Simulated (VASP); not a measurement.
A periodic (110) film of SiC (zinc blende) under uniaxial in-plane strain, normal axis and ions relaxed with LDA. Gaps from LDA in VASP (PAW), over mesh and path in the film cell's folded zone.

| strain (%) | gap (eV) |
|---|---|
| -1 | 1.154 |
| +1 | 1.220 |

Question: Take the line through the two rows and predict the gap at -2 %.

Answer: The slope is 0.033 eV per cent, which gives 1.187 + (0.033)(-2) = 1.12 eV. The run gave 1.03 eV, -0.09 eV from the line, so the dependence isn't linear over this range; another valley or band may have taken over.

The compound is SiC in the zinc blende structure.
